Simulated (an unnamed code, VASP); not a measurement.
# Cross-check of NiH2S2 between VASP and the unnamed code, part 2 of 2

Wanted: the spread between two codes on one cell, functional and k mesh. The cell is taken from a series of runs on this material, whose earlier steps may have relaxed, scaled, displaced or heated it; both programs get it as it stands.

VASP 6.6.1 and the unnamed code.

So far: Starting point; the unnamed code: relaxation of cell and atoms, PBE.

## Step 3: VASP: relaxation of cell and atoms, PBE

Level of this step: PBE, spin-polarised from a ferromagnetic start; plane waves and PAW (Ni, S, H) (VASP).

The same cell, functional, mesh and smearing now go to VASP, with its own data sets.

Lines of VASP's logs that name or quote its potential files are left out.

Input file INCAR:

```
SYSTEM = NiH2S2
PREC = Accurate
ENCUT = 600
EDIFF = 1E-07
NELM = 200
ISMEAR = -1
SIGMA = 0.05
LREAL = .FALSE.
ALGO = Normal
GGA = PE
NBANDS = 21
ISPIN = 2
MAGMOM = 1.3 0.06 0.06 0.01 0.01
LASPH = .TRUE.
LMAXMIX = 4
LORBIT = 11
LWAVE = .FALSE.
LCHARG = .FALSE.
ISIF = 3
IBRION = 2
NSW = 80
EDIFFG = -0.005
GGA_COMPAT = .FALSE.
NELMIN = 4
KPAR = 2
```

Input file POSCAR:

```
NiH2S2
1.0
    3.8930000000      0.0000000000      0.0000000000
   -1.9465000000      3.3714370000      0.0000000000
    0.0000000000      0.0000000000      5.7130000000
Ni S H
1 2 2
Direct
    0.0000000000      0.0000000000      0.0000000000
    0.6666666667      0.3333333333      0.7737999300
    0.3333333333      0.6666666667      0.2262000700
    0.6666666667      0.3333333333      0.5462000700
    0.3333333333      0.6666666667      0.4537999300
```

Input file KPOINTS:

```
Automatic mesh
0
Gamma
8 8 5
0 0 0
```

The projector-augmented-wave data sets are Ni, S and H (PBE family, release 64).

Command:

```console
mpirun -np 2 vasp_std
```

Numbers of over 12 decimals in the logs are rounded to 6 here.

Output:

```text
[banner, memory and clock lines left out]
running    2 mpi-ranks, on    1 nodes
 distrk:  each k-point on    1 cores,    2 groups
 distr:  one band on    1 cores,    1 groups

 POSCAR found type information on POSCAR NiS H
 POSCAR found :  3 types and       5 ions
 LDA part: xc-table for (Slater+PW92), standard interpolation
 POSCAR, INCAR and KPOINTS ok, starting setup
 FFT: planning ... GRIDC
 FFT: planning ... GRID_SOFT
 FFT: planning ... GRID
 WAVECAR not read
 entering main loop
       N       E                     dE             d eps       ncg     rms          rms(c)
DAV:   1     0.152392177174E+03    0.15239E+03   -0.10762E+04  3360   0.116E+03
DAV:   2    -0.550732543732E+01   -0.15790E+03   -0.14816E+03  3509   0.255E+02
DAV:   3    -0.217101848658E+02   -0.16203E+02   -0.15822E+02  4359   0.864E+01
DAV:   4    -0.221220116185E+02   -0.41183E+00   -0.41081E+00  4037   0.139E+01
DAV:   5    -0.221339542093E+02   -0.11943E-01   -0.11941E-01  4764   0.248E+00    0.176E+01
DAV:   6    -0.235938613131E+02   -0.14599E+01   -0.32713E+01  4073   0.751E+01    0.273E+01
DAV:   7    -0.203315118352E+02    0.32623E+01   -0.11587E+01  3965   0.651E+01    0.711E+00
DAV:   8    -0.204360282164E+02   -0.10452E+00   -0.99363E-01  4113   0.712E+00    0.313E+00
DAV:   9    -0.203891339240E+02    0.46894E-01   -0.16542E-01  4399   0.779E+00    0.965E-01
DAV:  10    -0.203946798579E+02   -0.55459E-02   -0.37464E-02  4210   0.135E+00    0.612E-01
DAV:  11    -0.203936343054E+02    0.10456E-02   -0.37613E-03  5002   0.116E+00    0.235E-01
DAV:  12    -0.203940937786E+02   -0.45947E-03   -0.20899E-03  4150   0.324E-01    0.135E-01
DAV:  13    -0.203941898309E+02   -0.96052E-04   -0.18367E-04  3970   0.190E-01    0.721E-02
DAV:  14    -0.203942447020E+02   -0.54871E-04   -0.95114E-05  3744   0.753E-02    0.267E-02
DAV:  15    -0.203942597174E+02   -0.15015E-04   -0.16440E-05  3876   0.340E-02    0.702E-03
DAV:  16    -0.203942608676E+02   -0.11502E-05   -0.15939E-06  4330   0.107E-02    0.340E-03
DAV:  17    -0.203942615922E+02   -0.72461E-06   -0.48886E-07  3740   0.522E-03    0.213E-03
DAV:  18    -0.203942619395E+02   -0.34732E-06   -0.33831E-07  3690   0.507E-03    0.899E-04
DAV:  19    -0.203942620139E+02   -0.74334E-07   -0.79792E-08  3267   0.245E-03
   1 F= -.20394262E+02 E0= -.20392812E+02  d E =-.203943E+02  mag=     1.9866
[... from here on, the cycles between the ionic steps are left out ...]
   2 F= -.20394639E+02 E0= -.20387507E+02  d E =-.376817E-03  mag=     1.8524
  35 F= -.20946191E+02 E0= -.20941378E+02  d E =-.435813E-03  mag=     1.9369
  36 F= -.20946357E+02 E0= -.20941406E+02  d E =-.601724E-03  mag=     1.9344
  37 F= -.20946363E+02 E0= -.20941383E+02  d E =-.607714E-03  mag=     1.9339
  38 F= -.20946529E+02 E0= -.20941560E+02  d E =-.165957E-03  mag=     1.9342
  39 F= -.20946564E+02 E0= -.20941604E+02  d E =-.201095E-03  mag=     1.9345
  40 F= -.20946633E+02 E0= -.20941627E+02  d E =-.688402E-04  mag=     1.9336
  41 F= -.20946634E+02 E0= -.20941623E+02  d E =-.699606E-04  mag=     1.9335
  42 F= -.20946634E+02 E0= -.20941622E+02  d E =-.699369E-04  mag=     1.9335
  43 F= -.20946634E+02 E0= -.20941624E+02  d E =-.698022E-04  mag=     1.9336
 curvature:  -2.66 expect dE=-0.174E-04 dE for cont linesearch -0.330E-08
 trial: gam=-0.09142 g(F)=  0.634E-05 g(S)=  0.223E-06 ort = 0.131E-05 (trialstep = 0.396E+00)
 search vector abs. value=  0.178E-04
 bond charge predicted
       N       E                     dE             d eps       ncg     rms          rms(c)
DAV:   1    -0.209466367304E+02   -0.29847E-05   -0.79924E-05  3410   0.543E-02    0.905E-03
DAV:   2    -0.209466358026E+02    0.92783E-06   -0.71217E-06  4938   0.418E-02    0.931E-03
DAV:   3    -0.209466354084E+02    0.39420E-06   -0.33129E-06  4106   0.348E-02    0.494E-03
DAV:   4    -0.209466352064E+02    0.20198E-06   -0.57794E-07  3967   0.843E-03    0.220E-03
DAV:   5    -0.209466352179E+02   -0.11498E-07   -0.13358E-07  2569   0.633E-03
  44 F= -.20946635E+02 E0= -.20941619E+02  d E =-.150106E-05  mag=     1.9335
 trial-energy change:   -0.000002  1 .order   -0.000002   -0.000003   -0.000001
 step:   0.5958(harm=  0.5958)  dis= 0.00020  next Energy=   -20.946636 (dE=-0.192E-05)
 reached required accuracy - stopping structural energy minimisation
```

Hardware: 2 MPI ranks of Intel Xeon Platinum 8488C (Sapphire Rapids), shared host.

Parts of OUTCAR (step 3):

```text
ion  position               nearest neighbor table
   1  0.000  0.000  0.000-   2 2.59   3 2.59   2 2.59   3 2.59   2 2.59   3 2.59
   2  0.667  0.333  0.774-   4 1.30   1 2.59   1 2.59   1 2.59
   3  0.333  0.667  0.226-   5 1.30   1 2.59   1 2.59   1 2.59
   4  0.667  0.333  0.546-   2 1.30
   5  0.333  0.667  0.454-   3 1.30

  LATTYP: Found a hexagonal cell.
 ALAT       =     3.8930000000
 C/A-ratio  =     1.4675057796

 Subroutine GETGRP returns: Found 12 space group operations
 (whereof 12 operations were pure point group operations)

The static configuration has the point symmetry D_3d.

 Found     40 irreducible k-points:

   k-points           NKPTS =     40   k-points in BZ     NKDIM =     40   number of bands    NBANDS=     21

   dimension x,y,z NGX =    32 NGY =   32 NGZ =   48
   dimension x,y,z NGXF=    64 NGYF=   64 NGZF=   96

   ENCUT  =  600.0 eV  44.10 Ry    6.64 a.u.   7.78  7.78 11.41*2*pi/ulx,y,z

   NELECT =      24.0000    total number of electrons

 k-points in reciprocal lattice and weights: Automatic mesh
   0.00000000  0.00000000  0.00000000       0.003
   0.12500000  0.00000000  0.00000000       0.019
   0.25000000  0.00000000  0.00000000       0.019
   0.37500000 -0.00000000  0.00000000       0.019
   0.50000000  0.00000000  0.00000000       0.009
   0.12500000  0.12500000  0.00000000       0.019
   0.25000000  0.12500000  0.00000000       0.038
   0.37500000  0.12500000  0.00000000       0.038
   0.25000000  0.25000000  0.00000000       0.019
[...]
0.25000000  0.25000000  0.40000000       0.038
   0.37500000  0.25000000  0.40000000       0.038

 average (electrostatic) potential at core
       1 -88.5163       2 -88.6237       3 -88.6237       4 -35.4926       5 -35.4926

 E-fermi :   3.4592

 spin component 1
 k-point     1 :       0.0000    0.0000    0.0000
  band No.  band energies     occupation
    ...
      9       0.9955      1.00000
     10       2.0173      1.00000
     11       2.0173      1.00000
     12       3.3644      0.86938
     13       3.3644      0.86938
     14       5.6255      0.00000
     15       6.2330      0.00000
     16       8.8956      0.00000
     17      10.2914      0.00000
     18      10.2914      0.00000
    ...

 k-point     2 :       0.1250    0.0000    0.0000
  band No.  band energies     occupation
    ...
      9       0.9591      1.00000
     10       1.5503      1.00000
     11       1.9184      1.00000
     12       2.9125      0.99998
     13       3.3339      0.92457
     14       6.0268      0.00000
     15       6.8970      0.00000
     16       8.9810      0.00000
     17      10.0535      0.00000
     18      10.6980      0.00000
    ...

 k-point     3 :       0.2500    0.0000    0.0000
  band No.  band energies     occupation
    ...
      9       0.8881      1.00000
     10       1.2670      1.00000
     11       1.5955      1.00000
     12       2.1871      1.00000
     13       3.3388      0.91742
     14       6.5486      0.00000
     15       7.5267      0.00000
     16       9.1773      0.00000
     17       9.7974      0.00000
     18      10.7258      0.00000
    ...

 k-point     4 :       0.3750   -0.0000    0.0000
  band No.  band energies     occupation
    ...
      9       0.8369      1.00000
     10       1.1336      1.00000
     11       1.2057      1.00000
     12       1.7782      1.00000
     13       3.3871      0.80864
     14       6.7693      0.00000
     15       7.4193      0.00000
     16       9.0451      0.00000
     17       9.8015      0.00000
     18      10.1173      0.00000
    ...

 k-point     5 :       0.5000    0.0000    0.0000
  band No.  band energies     occupation
    ...
      9       0.8177      1.00000
     10       1.0238      1.00000
     11       1.0388      1.00000
     12       1.7061      1.00000
     13       3.4106      0.72532
     14       6.8268      0.00000
     15       7.3103      0.00000
     16       8.7968      0.00000
     17       9.8256      0.00000
     18      10.0858      0.00000
    ...

 k-point     6 :       0.1250    0.1250    0.0000
  band No.  band energies     occupation
    ...
      9       0.9393      1.00000
     10       1.2846      1.00000
     11       1.6983      1.00000
     12       2.7754      1.00000
     13       2.9303      0.99997
     14       6.5114      0.00000
     15       7.6563      0.00000
     16       8.8702      0.00000
     17       9.9802      0.00000
     18      10.8382      0.00000
    ...

  Total        0.0089418      0.0089418      0.0110222      0.0000000     -0.0000000      0.0000000
  in kB        0.1925040      0.1925040      0.2372904      0.0000000     -0.0000000      0.0000000
  external PRESSURE =       0.2074328 kB  Pullay stress =       0.0000000 kB

  energy-cutoff  :      600.00
  volume of cell :       74.42
      direct lattice vectors                 reciprocal lattice vectors
     3.688033617 -0.000000000  0.000000000     0.271147203  0.156546906  0.000000000
    -1.844016809  3.193930890 -0.000000000     0.000000000  0.313093813  0.000000000
    -0.000000000 -0.000000000  6.317958293    -0.000000000  0.000000000  0.158278981

 POSITION                                       TOTAL-FORCE (eV/Angst)
 -----------------------------------------------------------------------------------
      0.00000      0.00000      0.00000         0.000000      0.000000      0.000000
      1.84402      1.06464      5.18521        -0.000000     -0.000000      0.002609
     -0.00000      2.12929      1.13274         0.000000      0.000000     -0.002609
      1.84402      1.06464      3.82733         0.000000      0.000000     -0.001775
     -0.00000      2.12929      2.49063        -0.000000     -0.000000      0.001775
 -----------------------------------------------------------------------------------
    total drift:                               -0.000000      0.000000      0.000000

  FREE ENERGIE OF THE ION-ELECTRON SYSTEM (eV)
  ---------------------------------------------------
  free  energy   TOTEN  =       -20.9466352179 eV

  energy  without entropy=      -20.9366027509  energy(sigma->0) =      -20.94161898

 reached required accuracy - stopping structural energy minimisation

 total charge
# of ion       s       p       d       tot
------------------------------------------
    1        0.371   0.425   8.243   9.038
    2        1.329   2.401   0.000   3.730
    3        1.329   2.401   0.000   3.730
    4        0.556   0.036   0.000   0.592
    5        0.556   0.036   0.000   0.592
--------------------------------------------------
tot          4.141   5.299   8.243  17.683

 magnetization (x)
# of ion       s       p       d       tot
------------------------------------------
    1       -0.005  -0.002   1.265   1.257
    2        0.030   0.181   0.000   0.211
    3        0.030   0.181   0.000   0.211
    4        0.002   0.002   0.000   0.004
    5        0.002   0.002   0.000   0.004
--------------------------------------------------
tot          0.059   0.365   1.265   1.688

[... 6 further parts left out ...]
```

CONTCAR:

```
NiH2S2
   1.00000000000000
     3.6880336172749870   -0.0000000000000000    0.0000000000000000
    -1.8440168086374935    3.1939308898241454   -0.0000000000000000
    -0.0000000000000000   -0.0000000000000000    6.3179582934208707
  Ni              S               H
     1     2     2
Direct
     0.0000000000000000    0.0000000000000000    0.0000000000000000
     0.6666666667000030    0.3333333332999970    0.8207104479280087
     0.3333333332999970    0.6666666667000030    0.1792895520719913
     0.6666666667000030    0.3333333332999970    0.6057863062260688
     0.3333333332999970    0.6666666667000030    0.3942136937739313
```

The cell holds one magnetic atom, so no antiferromagnetic order fits into it. The run keeps the 12 symmetry operations of its start, so it cannot find a distortion of lower symmetry.

## Step 4: Side by side

Known differences besides the potentials themselves: VASP starts from the moments at which the unnamed code ended; the data sets hold 32 valence electrons in the unnamed code (on its PAW soft_1 files) and 24 in VASP; the cutoff is 420 eV in the unnamed code and 600 eV in VASP; the unnamed code adds a Pulay correction to the stress that steers its cell, VASP none; site moments are counted in spheres of each program's own size. Total energies have different zeros and are not compared.

Compared:

```
                                         quantity  unnamed  VASP  difference
                                      volume (Å³)   75.05  74.42     +0.85 %
edge a after relaxation, in the typed setting (Å)   3.688  3.688     +0.01 %
edge c after relaxation, in the typed setting (Å)   6.370  6.318     +0.82 %
                                total moment (μB)    1.95   1.93       +0.02
                               moment on Ni1 (μB)    1.30   1.26       +0.04
                                moment on S2 (μB)    0.06   0.21       -0.15
                                moment on S3 (μB)    0.06   0.21       -0.15
```

## Step 5: What came out

```
difference in volume (relaxation of cell and atoms, PBE) : 0.85 %
```

What this shows: The difference in volume is 0.85 % (relaxation of cell and atoms, PBE), within the 1.2 % picked in this series as the mark of a large difference, as far as the stopping tolerances let one tell. The data sets hold unlike numbers of valence electrons (32 in the unnamed code and 24 in VASP), so part of the differences may come from the potentials. How closely two codes agree says nothing of how well the functional describes the real material.

[Lines on the potential files, build, host, timing and source positions are cut from VASP's logs without a mark.]

[Logs are printed without paths, hosts, clocks, repeated set-up lines and the standing remarks that a program may print on its own settings, such as how far it seeks lower states.]

[Hosts, paths, dates, database ids (printed as entryN), source tags and the programs' standing remarks are cut or masked in the printed files.]

[VASP runs that did not converge can be left out without a line of their own.]
